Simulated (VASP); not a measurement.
Level of theory: PBE GGA with D3 dispersion (zero damping), VASP's PBE PAW potentials (set 64) (plane waves; VASP).

The input files of a VASP run:

### INCAR
```
# general
SYSTEM   =  HgS
PREC     =  Accurate
ENCUT    =  520
LREAL    =  F
LASPH    =  T

# electronic loop
EDIFF    =  1E-6
NELM     =  100
ALGO     =  Normal
LMAXMIX  =  6

# smearing
ISMEAR   =  1
SIGMA    =  0.1

# functional
GGA      =  PE
IVDW     =  11

# ions
IBRION   =  2
NSW      =  60
ISIF     =  3
EDIFFG   =  -0.01

# output
LWAVE    =  F
LCHARG   =  F
```

### POSCAR
```
HgS
1
   -0.0000000000     2.9558074761     2.9558074761
    2.9558074761    -0.0000000000     2.9558074761
    2.9558074761     2.9558074761     0.0000000000
Hg S
1 1
Direct
  1.0000000000   1.0000000000   1.0000000000
  0.2500000000   0.2500000000   0.2500000000
```

### KPOINTS
```
Automatic mesh
0
Gamma
10 10 10
0 0 0
```

POTCAR, in this order: Hg S (PBE.64 set). Program: vasp_std.

Unless said otherwise, spin-orbit coupling is left out, though it shifts the bands of the heavy elements here.

Predict the energy per atom (σ→0), dispersion energy, band gap (on the k-mesh).

```
Item                                                         Value
------------------------  ----------------------------------------
energy per atom (σ→0)                               -2.559 eV/atom
dispersion energy                                        -0.582 eV
band gap (on the k-mesh)  none (metal, semimetal or under 0.01 eV)
```

**OSZICAR**
```
...
DAV:  11    -0.453680670990E+01   -0.40982E-05   -0.26130E-05  1372   0.426E-02    0.768E-02
DAV:  12    -0.453680896701E+01   -0.22571E-05   -0.12370E-06   935   0.890E-03    0.841E-02
DAV:  13    -0.453692325797E+01   -0.11429E-03   -0.30670E-04  1222   0.108E-01    0.358E-01
DAV:  14    -0.453685087356E+01    0.72384E-04   -0.63306E-05  1252   0.741E-02    0.186E-01
DAV:  15    -0.453682928580E+01    0.21588E-04   -0.47927E-05  1237   0.432E-02    0.424E-02
DAV:  16    -0.453682775357E+01    0.15322E-05   -0.31025E-06  1337   0.128E-02    0.115E-02
DAV:  17    -0.453682745352E+01    0.30005E-06   -0.10856E-06   636   0.748E-03
   1 F= -.51184988E+01 E0= -.51185643E+01  d E =-.511850E+01
```

The compound is HgS in the zinc blende structure, metacinnabar; cinnabar is the stable form. It was relaxed first. The start is the result of an earlier pass.
